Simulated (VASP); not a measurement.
OSZICAR of a VASP run on BaO2 (space group I4/mmm):

OSZICAR:
```
       N       E                     dE             d eps       ncg     rms          rms(c)
DAV:   1     0.125611024220E+03    0.12561E+03   -0.99258E+03  9780   0.112E+03
DAV:   2    -0.120420725527E+02   -0.13765E+03   -0.13286E+03 13702   0.264E+02
DAV:   3    -0.197840766271E+02   -0.77420E+01   -0.76929E+01 13432   0.661E+01
DAV:   4    -0.199475328429E+02   -0.16346E+00   -0.16332E+00 14760   0.821E+00
DAV:   5    -0.199494039416E+02   -0.18711E-02   -0.18709E-02 13000   0.767E-01    0.917E+00
DAV:   6    -0.186306343305E+02    0.13188E+01   -0.36649E+00 12134   0.148E+01    0.498E+00
DAV:   7    -0.185350946048E+02    0.95540E-01   -0.32132E-01 12720   0.440E+00    0.232E+00
DAV:   8    -0.185119478475E+02    0.23147E-01   -0.55769E-02 11568   0.239E+00    0.366E-01
DAV:   9    -0.185132808189E+02   -0.13330E-02   -0.81503E-03 12678   0.675E-01    0.164E-01
DAV:  10    -0.185134034367E+02   -0.12262E-03   -0.62404E-04 12204   0.215E-01    0.761E-02
DAV:  11    -0.185134783866E+02   -0.74950E-04   -0.12307E-04 12654   0.937E-02    0.227E-02
DAV:  12    -0.185135091426E+02   -0.30756E-04   -0.46860E-05 11638   0.527E-02    0.770E-03
DAV:  13    -0.185135110959E+02   -0.19533E-05   -0.55757E-06 12524   0.197E-02    0.241E-03
DAV:  14    -0.185135108518E+02    0.24408E-06   -0.62734E-07  8376   0.697E-03
   1 F= -.18513511E+02 E0= -.18513511E+02  d E =-.243768E-12  mag=     0.0000    -0.0000    -0.0000
```

### Question
Which electronic solver shows in the log?

### Answer
It is blocked Davidson (ALGO = Normal, or the opening steps of other solvers). The INCAR had ALGO = Normal.

### Question
How was spin treated?

### Answer
With non-collinear spinors: mag has three components.

### Question
Can the final energy be trusted as converged?

### Answer
The calculation finished and met its thresholds. It stopped with EDIFF = 1E-6, NELM = 100 (PBEsol GGA with spin-orbit coupling, plane waves, VASP's PBE PAW potentials (set 64)).

The structure comes from a computed database's BaO2 entry; how it stands against other phases isn't given here. The cell was not relaxed at this level. The run is one of a series of settings (GGA_COMPAT = .FALSE., LNONCOLLINEAR = .TRUE., LSORBIT = .TRUE., MAGMOM = 0.0 0.0 0.0 0.0 0.0 0.0 0.0 0.0 0.0, program vasp_ncl against the base run), some of them coarse on purpose.
